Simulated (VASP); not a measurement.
A convergence study with VASP on KBr (rock salt): a few settings are varied, all else stays as given below, so the limit is that of these other settings. The cell's lengths are 1 % over those of the tabulated start and one atom is moved, so it is off equilibrium.

```xyz
2
Lattice="0.0000 3.3330 3.3330 3.3330 0.0000 3.3330 3.3330 3.3330 0.0000" Properties=species:S:1:pos:R:3 pbc="T T T"
K      0.0000     0.0000     0.0000
Br     3.3936     3.3330     3.3330
```

All values below come from PBE GGA, VASP's PBE PAW potentials (set 64) (plane waves; VASP). The last row used: LREAL = Auto, 600 eV cut-off, 6×6×6 Γ-centred mesh, Gaussian smearing of 0.050 eV, potentials K_sv Br.

```
setting                                        E (eV/atom)  pressure (GPa)  plane waves
---------------------------------------------  -----------  --------------  -----------
ENCUT = 300, LREAL = .FALSE., PREC = Normal        -3.1096            0.17          893
ENCUT = 400, LREAL = .FALSE., PREC = Normal        -3.1099            0.28         1363
ENCUT = 500, LREAL = .FALSE., PREC = Normal        -3.1101            0.29         1895
ENCUT = 600, LREAL = .FALSE., PREC = Normal        -3.1102            0.31         2497
ENCUT = 500, LREAL = .FALSE., PREC = Accurate      -3.1101            0.29         1895
ENCUT = 600, LREAL = .FALSE., PREC = Accurate      -3.1102            0.31         2497
ENCUT = 300, LREAL = Auto, PREC = Normal           -3.1094            0.17          893
ENCUT = 400, LREAL = Auto, PREC = Normal           -3.1097            0.25         1363
ENCUT = 500, LREAL = Auto, PREC = Normal           -3.1106            0.25         1895
ENCUT = 600, LREAL = Auto, PREC = Normal           -3.1106            0.29         2497
ENCUT = 300, LREAL = Auto, PREC = Accurate         -3.1098            0.17          893
ENCUT = 400, LREAL = Auto, PREC = Accurate         -3.1102            0.28         1363
ENCUT = 500, LREAL = Auto, PREC = Accurate         -3.1102            0.29         1895
ENCUT = 600, LREAL = Auto, PREC = Accurate         -3.1107            0.32         2497
```

Left out are rungs that failed or repeat a setting and relaxations that didn't move; long series are thinned to 24 rows.

The compound is KBr in the rock salt structure. The cell was not relaxed at this level, it is distorted from the ideal structure.
